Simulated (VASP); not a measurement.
Method: MS2 meta-GGA, VASP's PBE PAW potentials (set 64) (plane waves; VASP 6.6.1).

The input files of a VASP run:

INCAR:
```
! general
SYSTEM  = Mg3Sb2
PREC    = Accurate
ENCUT   = 520
LREAL   = .FALSE.
LASPH   = .TRUE.

! electronic loop
EDIFF   = 1E-7
NELM    = 100
ALGO    = Normal
LMAXMIX = 4
LMIXTAU = .TRUE.

! smearing
ISMEAR  = 0
SIGMA   = 0.05

! functional
METAGGA = MS2

! ions
IBRION  = 2
NSW     = 30
ISIF    = 4
EDIFFG  = -0.01

! output
LWAVE   = .FALSE.
LCHARG  = .FALSE.
```

KPOINTS:
```
Automatic
0
G
 6 6 3
0 0 0
```

POSCAR:
```
Mg3Sb2
1.0
  2.3032809136  -3.9893997270   0.0000000000
  2.3032809136   3.9893997270   0.0000000000
  0.0000000000   0.0000000000   7.2564111916
Mg Sb
3 2
Cartesian
  4.6065618272   0.0000000000   0.0000000000
  2.3032809136   1.3298025686   4.5992629809
  2.3032809136  -1.3298025686   2.6571482107
  2.3032809136   1.3298025686   1.6312826562
  2.3032809136  -1.3298025686   5.6251285354
```

POTCAR, in this order: Mg Sb (PBE.64 set). Program: vasp_std.

The run wrote:

File OSZICAR:
```
       N       E                     dE             d eps       ncg     rms          rms(c)
DAV:   1     0.307334996352E+02    0.30733E+02   -0.50063E+03   408   0.963E+02
DAV:   2    -0.224228849363E+02   -0.53156E+02   -0.48847E+02   484   0.140E+02
DAV:   3    -0.260791527577E+02   -0.36563E+01   -0.33815E+01   540   0.361E+01
DAV:   4    -0.261730520288E+02   -0.93899E-01   -0.93661E-01   496   0.540E+00
DAV:   5    -0.261742075640E+02   -0.11555E-02   -0.11554E-02   496   0.782E-01    0.707E+00
DAV:   6    -0.179319540370E+02    0.82423E+01   -0.59256E+00   408   0.272E+01    0.418E+00
DAV:   7    -0.174130375388E+02    0.51892E+00   -0.26172E+00   408   0.148E+01    0.370E-01
DAV:   8    -0.175469062374E+02   -0.13387E+00   -0.10130E-01   492   0.338E+00    0.347E-01
DAV:   9    -0.173065438160E+02    0.24036E+00   -0.44598E-01   416   0.876E+00    0.164E-01
DAV:  10    -0.175512352759E+02   -0.24469E+00   -0.46025E-01   408   0.923E+00    0.131E-01
DAV:  11    -0.175722296789E+02   -0.20994E-01   -0.17552E-02   444   0.182E+00    0.130E-01
DAV:  12    -0.175742212654E+02   -0.19916E-02   -0.40437E-03   428   0.703E-01    0.329E-02
DAV:  13    -0.175750863665E+02   -0.86510E-03   -0.71757E-04   448   0.344E-01    0.135E-02
DAV:  14    -0.175751851997E+02   -0.98833E-04   -0.61963E-04   432   0.305E-01    0.763E-03
DAV:  15    -0.175752657056E+02   -0.80506E-04   -0.12611E-04   464   0.162E-01    0.778E-03
DAV:  16    -0.175752403713E+02    0.25334E-04   -0.13131E-04   424   0.163E-01    0.225E-03
DAV:  17    -0.175752971585E+02   -0.56787E-04   -0.62623E-05   432   0.119E-01    0.274E-03
DAV:  18    -0.175752909484E+02    0.62101E-05   -0.68327E-06   448   0.404E-02    0.131E-03
DAV:  19    -0.175752962503E+02   -0.53020E-05   -0.57870E-06   432   0.411E-02    0.292E-04
DAV:  20    -0.175752963575E+02   -0.10716E-06   -0.58282E-07   448   0.106E-02    0.225E-04
DAV:  21    -0.175752963478E+02    0.97036E-08   -0.54989E-08   276   0.321E-03
   1 F= -.17575296E+02 E0= -.17575296E+02  d E =-.175753E+02
       N       E                     dE             d eps       ncg     rms          rms(c)
DAV:   1    -0.175759843875E+02   -0.68803E-03   -0.13244E-02   452   0.725E-01    0.330E-02
DAV:   2    -0.175760737573E+02   -0.89370E-04   -0.65295E-04   468   0.175E-01    0.171E-02
DAV:   3    -0.175760904422E+02   -0.16685E-04   -0.11094E-04   476   0.100E-01    0.710E-03
DAV:   4    -0.175760915572E+02   -0.11150E-05   -0.27897E-05   460   0.484E-02    0.213E-03
DAV:   5    -0.175760925955E+02   -0.10383E-05   -0.99550E-06   448   0.338E-02    0.185E-03
DAV:   6    -0.175760935912E+02   -0.99564E-06   -0.39277E-06   436   0.210E-02    0.692E-04
DAV:   7    -0.175760937766E+02   -0.18542E-06   -0.29234E-07   484   0.549E-03    0.408E-04
DAV:   8    -0.175760939976E+02   -0.22096E-06   -0.28352E-07   416   0.581E-03    0.122E-04
DAV:   9    -0.175760939979E+02   -0.31264E-09   -0.28520E-08   220   0.156E-03
   2 F= -.17576094E+02 E0= -.17576094E+02  d E =-.797650E-03
       N       E                     dE             d eps       ncg     rms          rms(c)
DAV:   1    -0.175765174378E+02   -0.42344E-03   -0.31349E-02   448   0.112E+00    0.510E-02
DAV:   2    -0.175767285286E+02   -0.21109E-03   -0.15488E-03   468   0.270E-01    0.262E-02
DAV:   3    -0.175767661846E+02   -0.37656E-04   -0.26175E-04   476   0.153E-01    0.109E-02
DAV:   4    -0.175767688593E+02   -0.26747E-05   -0.66113E-05   460   0.744E-02    0.328E-03
DAV:   5    -0.175767709734E+02   -0.21141E-05   -0.23923E-05   448   0.522E-02    0.284E-03
DAV:   6    -0.175767736487E+02   -0.26753E-05   -0.94450E-06   436   0.325E-02    0.107E-03
DAV:   7    -0.175767740234E+02   -0.37479E-06   -0.69493E-07   484   0.846E-03    0.634E-04
DAV:   8    -0.175767745493E+02   -0.52589E-06   -0.70188E-07   432   0.912E-03    0.186E-04
DAV:   9    -0.175767745243E+02    0.24994E-07   -0.69683E-08   260   0.243E-03
   3 F= -.17576775E+02 E0= -.17576775E+02  d E =-.147818E-02
       N       E                     dE             d eps       ncg     rms          rms(c)
DAV:   1    -0.175751135502E+02    0.16610E-02   -0.12541E-01   452   0.223E+00    0.103E-01
DAV:   2    -0.175759507258E+02   -0.83718E-03   -0.62262E-03   460   0.539E-01    0.526E-02
DAV:   3    -0.175760961151E+02   -0.14539E-03   -0.10363E-03   476   0.305E-01    0.218E-02
DAV:   4    -0.175761041207E+02   -0.80056E-05   -0.26245E-04   452   0.148E-01    0.656E-03
DAV:   5    -0.175761133129E+02   -0.91922E-05   -0.96619E-05   448   0.105E-01    0.562E-03
DAV:   6    -0.175761236000E+02   -0.10287E-04   -0.38022E-05   424   0.652E-02    0.211E-03
DAV:   7    -0.175761254863E+02   -0.18863E-05   -0.26989E-06   480   0.168E-02    0.123E-03
DAV:   8    -0.175761274576E+02   -0.19713E-05   -0.28965E-06   436   0.185E-02    0.369E-04
DAV:   9    -0.175761274282E+02    0.29362E-07   -0.29953E-07   448   0.479E-03
   4 F= -.17576127E+02 E0= -.17576127E+02  d E =-.831080E-03
       N       E                     dE             d eps       ncg     rms          rms(c)
DAV:   1    -0.175762993069E+02   -0.17185E-03   -0.71027E-02   448   0.168E+00    0.758E-02
DAV:   2    -0.175767783552E+02   -0.47905E-03   -0.35483E-03   448   0.411E-01    0.396E-02
DAV:   3    -0.175768457847E+02   -0.67429E-04   -0.61376E-04   480   0.235E-01    0.164E-02
DAV:   4    -0.175768521684E+02   -0.63837E-05   -0.15674E-04   440   0.115E-01    0.509E-03
DAV:   5    -0.175768567247E+02   -0.45563E-05   -0.59000E-05   440   0.814E-02    0.436E-03
DAV:   6    -0.175768640906E+02   -0.73658E-05   -0.21327E-05   424   0.485E-02    0.173E-03
DAV:   7    -0.175768646104E+02   -0.51985E-06   -0.18298E-06   492   0.138E-02    0.101E-03
DAV:   8    -0.175768656647E+02   -0.10543E-05   -0.17852E-06   432   0.146E-02    0.283E-04
DAV:   9    -0.175768657350E+02   -0.70290E-07   -0.16525E-07   388   0.361E-03
   5 F= -.17576866E+02 E0= -.17576866E+02  d E =-.156939E-02
       N       E                     dE             d eps       ncg     rms          rms(c)
DAV:   1    -0.175769373536E+02   -0.71689E-04   -0.23039E-03   472   0.296E-01    0.179E-02
DAV:   2    -0.175769328476E+02    0.45060E-05   -0.15789E-04   432   0.920E-02    0.970E-03
DAV:   3    -0.175769306711E+02    0.21765E-05   -0.24220E-05   472   0.418E-02    0.341E-03
DAV:   4    -0.175769317144E+02   -0.10433E-05   -0.93399E-06   444   0.282E-02    0.177E-03
DAV:   5    -0.175769312840E+02    0.43040E-06   -0.32857E-06   424   0.194E-02    0.637E-04
DAV:   6    -0.175769320656E+02   -0.78162E-06   -0.24393E-06   424   0.167E-02    0.620E-04
DAV:   7    -0.175769321745E+02   -0.10883E-06   -0.19667E-07   348   0.447E-03    0.153E-04
DAV:   8    -0.175769321954E+02   -0.20969E-07   -0.51312E-08   236   0.268E-03
   6 F= -.17576932E+02 E0= -.17576932E+02  d E =-.664604E-04
```

File OUTCAR:
```
------------------------ aborting loop because EDIFF is reached ----------------------------------------
  FORCE on cell =-STRESS in cart. coord.  units (eV):
  Direction    XX          YY          ZZ          XY          YZ          ZX
  --------------------------------------------------------------------------------------
  Total       -1.0684213     -1.0684214     -1.0857281      0.0000000     -0.0000000      0.0000000
  in kB      -12.8365046    -12.8365055    -13.0444360      0.0000000     -0.0000000      0.0000000
  external PRESSURE =     -12.9058153 kB  Pullay stress =       0.0000000 kB
  volume of cell :      133.35
      direct lattice vectors                 reciprocal lattice vectors
     2.299251157 -3.982419967 -0.000000000     0.217462106 -0.125551801 -0.000000000
     2.299251157  3.982419967  0.000000000     0.217462106  0.125551801  0.000000000
    -0.000000000 -0.000000000  7.281869246     0.000000000 -0.000000000  0.137327377
 POSITION                                       TOTAL-FORCE (eV/Angst)
 -----------------------------------------------------------------------------------
      0.00000     -0.00000     -0.00000         0.000000     -0.000000      0.000000
      2.29925      1.32748      4.61310         0.000000      0.000000     -0.003884
      2.29925     -1.32748      2.66877         0.000000     -0.000000      0.003884
      2.29925      1.32748      1.65168        -0.000000     -0.000000      0.002329
      2.29925     -1.32748      5.63019         0.000000      0.000000     -0.002329
 -----------------------------------------------------------------------------------
    total drift:                                0.000000      0.000000      0.000000
  FREE ENERGIE OF THE ION-ELECTRON SYSTEM (eV)
  ---------------------------------------------------
  free  energy   TOTEN  =       -17.5769321954 eV

  energy  without entropy=      -17.5769321911  energy(sigma->0) =      -17.57693219

 reached required accuracy - stopping structural energy minimisation
```
(Selected blocks of OUTCAR.)

### CONTCAR
```
Mg3Sb2
   1.00000000000000
     2.2992511572081309   -3.9824199666255682   -0.0000000000000000
     2.2992511572081309    3.9824199666255682    0.0000000000000000
    -0.0000000000000000   -0.0000000000000000    7.2818692461212100
  Mg              Sb
     3     2
Direct
     0.0000000000000000    0.0000000000000000    0.0000000000000000
     0.3333330000000032    0.6666669999999968    0.6335053259014614
     0.6666669999999968    0.3333330000000032    0.3664946740985386
     0.3333330000000032    0.6666669999999968    0.2268208596943511
     0.6666669999999968    0.3333330000000032    0.7731791403056489
```

The compound is Mg3Sb2 in the a-la2o3 structure. This cell is one point of a volume scan, at 1.03 of the reference volume. Symmetry was kept, so distortions that lower it aren't found.
